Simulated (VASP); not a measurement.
Cd2TeSe (space group P-4m2, an ordered zinc-blende-type model cell of the CdSe–CdTe alloy): the formation energy from VASP (plane waves, PAW) at several levels of theory. The references are the elements' solids at the same level; no temperature or zero-point terms are added.   Without a dispersion term in the relaxation, distances and binding between the chains of the Se and Te reference solids are unreliable, and the formation energy inherits part of that. Cd2TeSe itself is a bonded three-dimensional network. Spin-orbit coupling is left out, which shifts such energies slightly, mostly through Te.

```csv
level,formation energy (eV/atom)
LDA,-0.437
PBEsol,-0.457
```

The cell of the LDA run:

```
CELL_PARAMETERS angstrom
      4.40030     0.00000     0.00000
      0.00000     4.40030     0.00000
      0.00000     0.00000     6.17613
ATOMIC_POSITIONS crystal
  Cd 0.50000 0.00000 0.76745
  Cd 0.00000 0.50000 0.23255
  Te 0.00000 0.00000 0.50000
  Se 0.50000 0.50000 0.00000
```

Only levels that ran to the end are used. Left out are those held back, those with too coarse a band path, GW runs whose mesh misses a band edge, hybrids' fits of cells that aren't cubic and levels without matching references; a question may draw on a part of the rest.
